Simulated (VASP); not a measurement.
OSZICAR of a VASP run on MoSe$_{2}$ (2H layered):

**OSZICAR**
```
...
DAV:   1    -0.468929745442E+02   -0.36315E+01   -0.10129E+02  1296   0.792E+01    0.259E+01
DAV:   2    -0.435205472944E+02    0.33724E+01   -0.20771E+01  1371   0.298E+01    0.523E+00
DAV:   3    -0.429387660566E+02    0.58178E+00   -0.39838E+00  1367   0.850E+00    0.253E+00
DAV:   4    -0.428150514102E+02    0.12371E+00   -0.72808E-01  1384   0.525E+00    0.199E+00
DAV:   5    -0.428086907682E+02    0.63606E-02   -0.69688E-02  1487   0.166E+00    0.152E+00
DAV:   6    -0.428079105623E+02    0.78021E-03   -0.25835E-02  1449   0.710E-01    0.180E-01
DAV:   7    -0.428075217217E+02    0.38884E-03   -0.51909E-03  1527   0.429E-01    0.749E-02
DAV:   8    -0.428074896867E+02    0.32035E-04   -0.19690E-04  1552   0.753E-02    0.361E-02
DAV:   9    -0.428074871615E+02    0.25252E-05   -0.20964E-05  1481   0.270E-02    0.535E-03
DAV:  10    -0.428074869523E+02    0.20918E-06   -0.10565E-06   956   0.623E-03
   2 F= -.39359057E+02 E0= -.39359057E+02  d E =0.124330E+00
       N       E                     dE             d eps       ncg     rms          rms(c)
DAV:   1    -0.449617716992E+02   -0.21543E+01   -0.41230E+01  1284   0.513E+01    0.129E+01
DAV:   2    -0.438276436403E+02    0.11341E+01   -0.16078E+01  1379   0.235E+01    0.428E+00
DAV:   3    -0.432577814055E+02    0.56986E+00   -0.38545E+00  1363   0.848E+00    0.218E+00
DAV:   4    -0.432020327684E+02    0.55749E-01   -0.34527E-01  1297   0.357E+00    0.514E-01
DAV:   5    -0.432009258831E+02    0.11069E-02   -0.55059E-02  1493   0.115E+00    0.611E-01
DAV:   6    -0.432006391926E+02    0.28669E-03   -0.78885E-03  1553   0.459E-01    0.140E-01
DAV:   7    -0.432005852271E+02    0.53966E-04   -0.11480E-03  1345   0.211E-01    0.731E-02
DAV:   8    -0.432005797593E+02    0.54678E-05   -0.95253E-05  1662   0.494E-02    0.230E-02
DAV:   9    -0.432005787161E+02    0.10432E-05   -0.18261E-05  1307   0.190E-02    0.604E-03
DAV:  10    -0.432005784945E+02    0.22164E-06   -0.29888E-06  1226   0.690E-03
   3 F= -.39548554E+02 E0= -.39548554E+02  d E =-.651666E-01
       N       E                     dE             d eps       ncg     rms          rms(c)
DAV:   1    -0.432994541070E+02   -0.98875E-01   -0.46149E+00  1317   0.145E+01    0.269E+00
DAV:   2    -0.432129037585E+02    0.86550E-01   -0.66384E-01  1401   0.511E+00    0.107E+00
DAV:   3    -0.431919534472E+02    0.20950E-01   -0.12113E-01  1529   0.143E+00    0.503E-01
DAV:   4    -0.431886572927E+02    0.32962E-02   -0.21193E-02  1449   0.876E-01    0.489E-01
DAV:   5    -0.431884126329E+02    0.24466E-03   -0.18587E-03  1459   0.237E-01    0.162E-01
DAV:   6    -0.431883870517E+02    0.25581E-04   -0.64323E-04  1500   0.969E-02    0.339E-02
DAV:   7    -0.431883773065E+02    0.97453E-05   -0.97527E-05  1528   0.556E-02    0.982E-03
DAV:   8    -0.431883763184E+02    0.98809E-06   -0.71837E-06  1368   0.135E-02
   4 F= -.39588502E+02 E0= -.39588502E+02  d E =-.399482E-01
       N       E                     dE             d eps       ncg     rms          rms(c)
DAV:   1    -0.432424753555E+02   -0.54098E-01   -0.36856E+00  1317   0.130E+01    0.240E+00
DAV:   2    -0.431740430782E+02    0.68432E-01   -0.53815E-01  1408   0.459E+00    0.962E-01
DAV:   3    -0.431566070976E+02    0.17436E-01   -0.10485E-01  1530   0.132E+00    0.447E-01
DAV:   4    -0.431538343094E+02    0.27728E-02   -0.18082E-02  1464   0.806E-01    0.433E-01
DAV:   5    -0.431536474336E+02    0.18688E-03   -0.15271E-03  1475   0.215E-01    0.145E-01
DAV:   6    -0.431536265095E+02    0.20924E-04   -0.52014E-04  1495   0.869E-02    0.307E-02
DAV:   7    -0.431536183345E+02    0.81750E-05   -0.81518E-05  1523   0.511E-02    0.977E-03
DAV:   8    -0.431536174843E+02    0.85022E-06   -0.59499E-06  1340   0.123E-02
   5 F= -.39599810E+02 E0= -.39599810E+02  d E =-.512562E-01
       N       E                     dE             d eps       ncg     rms          rms(c)
DAV:   1    -0.432977199666E+02   -0.14410E+00   -0.64700E+00  1256   0.160E+01    0.256E+00
DAV:   2    -0.431939901685E+02    0.10373E+00   -0.12692E+00  1423   0.611E+00    0.150E+00
DAV:   3    -0.431546264474E+02    0.39364E-01   -0.20982E-01  1326   0.206E+00    0.498E-01
DAV:   4    -0.431489158612E+02    0.57106E-02   -0.37529E-02  1370   0.109E+00    0.262E-01
DAV:   5    -0.431490226196E+02   -0.10676E-03   -0.12774E-03  1539   0.182E-01    0.174E-01
DAV:   6    -0.431489971184E+02    0.25501E-04   -0.30500E-04  1576   0.791E-02    0.377E-02
DAV:   7    -0.431489883311E+02    0.87874E-05   -0.71822E-05  1452   0.422E-02    0.795E-03
DAV:   8    -0.431489873594E+02    0.97163E-06   -0.69042E-06  1370   0.121E-02
   6 F= -.39633762E+02 E0= -.39633762E+02  d E =-.339521E-01
       N       E                     dE             d eps       ncg     rms          rms(c)
DAV:   1    -0.439580281876E+02   -0.80904E+00   -0.38591E+01  1256   0.392E+01    0.627E+00
DAV:   2    -0.433249750791E+02    0.63305E+00   -0.67179E+00  1398   0.144E+01    0.349E+00
DAV:   3    -0.431242542999E+02    0.20072E+00   -0.11038E+00  1368   0.480E+00    0.124E+00
DAV:   4    -0.430914163728E+02    0.32838E-01   -0.19596E-01  1377   0.255E+00    0.654E-01
DAV:   5    -0.430911223421E+02    0.29403E-03   -0.88730E-03  1547   0.507E-01    0.417E-01
DAV:   6    -0.430910411425E+02    0.81200E-04   -0.15837E-03  1593   0.176E-01    0.113E-01
DAV:   7    -0.430910201071E+02    0.21035E-04   -0.35477E-04  1426   0.101E-01    0.266E-02
DAV:   8    -0.430910114324E+02    0.86747E-05   -0.52269E-05  1626   0.387E-02    0.110E-02
DAV:   9    -0.430910108444E+02    0.58802E-06   -0.31012E-06  1119   0.888E-03
   7 F= -.39670004E+02 E0= -.39670004E+02  d E =-.701940E-01
       N       E                     dE             d eps       ncg     rms          rms(c)
DAV:   1    -0.431008897016E+02   -0.98783E-02   -0.15934E-01  1256   0.256E+00    0.413E-01
DAV:   2    -0.430984234468E+02    0.24663E-02   -0.33047E-02  1444   0.998E-01    0.242E-01
DAV:   3    -0.430973453534E+02    0.10781E-02   -0.55710E-03  1333   0.335E-01    0.780E-02
DAV:   4    -0.430972027106E+02    0.14264E-03   -0.91189E-04  1333   0.170E-01    0.398E-02
DAV:   5    -0.430972051366E+02   -0.24260E-05   -0.30353E-05  1554   0.284E-02    0.281E-02
DAV:   6    -0.430972029991E+02    0.21375E-05   -0.71342E-06  1338   0.128E-02    0.599E-03
DAV:   7    -0.430972025221E+02    0.47701E-06   -0.21950E-06   917   0.703E-03
   8 F= -.39670160E+02 E0= -.39670160E+02  d E =-.703498E-01
       N       E                     dE             d eps       ncg     rms          rms(c)
DAV:   1    -0.432630956650E+02   -0.16589E+00   -0.33188E+00  1268   0.141E+01    0.371E+00
DAV:   2    -0.431763709582E+02    0.86725E-01   -0.70283E-01  1387   0.529E+00    0.888E-01
DAV:   3    -0.431520338790E+02    0.24337E-01   -0.22790E-01  1400   0.195E+00    0.653E-01
DAV:   4    -0.431451455933E+02    0.68883E-02   -0.35598E-02  1410   0.111E+00    0.164E-01
DAV:   5    -0.431451682671E+02   -0.22674E-04   -0.32478E-03  1503   0.324E-01    0.222E-01
DAV:   6    -0.431451336325E+02    0.34635E-04   -0.76226E-04  1525   0.148E-01    0.416E-02
DAV:   7    -0.431451179508E+02    0.15682E-04   -0.13642E-04  1412   0.792E-02    0.297E-02
DAV:   8    -0.431451163141E+02    0.16367E-05   -0.79721E-06  1277   0.168E-02    0.399E-03
DAV:   9    -0.431451166583E+02   -0.34423E-06   -0.44177E-07   802   0.438E-03
   9 F= -.39664513E+02 E0= -.39664513E+02  d E =0.564716E-02
       N       E                     dE             d eps       ncg     rms          rms(c)
DAV:   1    -0.431684837898E+02   -0.23367E-01   -0.14642E+00  1268   0.935E+00    0.261E+00
DAV:   2    -0.431291916235E+02    0.39292E-01   -0.27894E-01  1387   0.340E+00    0.564E-01
DAV:   3    -0.431197297277E+02    0.94619E-02   -0.88982E-02  1385   0.121E+00    0.402E-01
DAV:   4    -0.431169122154E+02    0.28175E-02   -0.14839E-02  1411   0.715E-01    0.135E-01
DAV:   5    -0.431168998607E+02    0.12355E-04   -0.14135E-03  1455   0.224E-01    0.163E-01
DAV:   6    -0.431169056089E+02   -0.57482E-05   -0.36061E-04  1510   0.100E-01    0.300E-02
DAV:   7    -0.431168974136E+02    0.81952E-05   -0.76713E-05  1471   0.574E-02    0.231E-02
DAV:   8    -0.431168970576E+02    0.35609E-06   -0.73689E-06  1320   0.160E-02
  10 F= -.39672054E+02 E0= -.39672054E+02  d E =-.189444E-02
       N       E                     dE             d eps       ncg     rms          rms(c)
DAV:   1    -0.431245655197E+02   -0.76681E-02   -0.16054E-01  1240   0.279E+00    0.348E-01
DAV:   2    -0.431215039742E+02    0.30615E-02   -0.98175E-03  1409   0.515E-01    0.172E-01
DAV:   3    -0.431208570543E+02    0.64692E-03   -0.28435E-03  1455   0.323E-01    0.124E-01
DAV:   4    -0.431207502385E+02    0.10682E-03   -0.42723E-04  1504   0.102E-01    0.668E-02
DAV:   5    -0.431207334618E+02    0.16777E-04   -0.69354E-05  1438   0.431E-02    0.155E-02
DAV:   6    -0.431207312698E+02    0.21919E-05   -0.15944E-05  1357   0.182E-02    0.534E-03
DAV:   7    -0.431207311962E+02    0.73660E-07   -0.10280E-06   817   0.570E-03
  11 F= -.39672483E+02 E0= -.39672483E+02  d E =-.429011E-03
       N       E                     dE             d eps       ncg     rms          rms(c)
DAV:   1    -0.431201734708E+02    0.55780E-03   -0.10611E-02  1247   0.718E-01    0.892E-02
DAV:   2    -0.431199704452E+02    0.20303E-03   -0.65913E-04  1416   0.133E-01    0.445E-02
DAV:   3    -0.431199270095E+02    0.43436E-04   -0.18966E-04  1448   0.832E-02    0.322E-02
DAV:   4    -0.431199196894E+02    0.73201E-05   -0.29652E-05  1542   0.267E-02    0.174E-02
DAV:   5    -0.431199189255E+02    0.76393E-06   -0.44530E-06  1141   0.111E-02
  12 F= -.39672544E+02 E0= -.39672544E+02  d E =-.489254E-03
```

### Question
Which electronic solver shows in the log?

### Answer
It is blocked Davidson (ALGO = Normal, or the opening steps of other solvers). The INCAR had ALGO = Normal.

### Question
Can the final energy be trusted as converged?

### Answer
The calculation finished and met its thresholds. It stopped with EDIFF = 1E-6, NELM = 100, NSW = 40 and EDIFFG = -0.02 after 12 ionic steps (PBEsol GGA, plane waves, VASP's PBE PAW potentials (set 64)). Energy and stress use the plane-wave basis of the starting cell. Without a dispersion term in the relaxation, distances and binding between the weakly bound layers, chains or molecules are unreliable, and so is what depends on them.

The compound is MoSe2 in the 2H layered structure. This run relaxes it under an external pressure of 5 GPa. Symmetry was kept, so distortions that lower it aren't found.
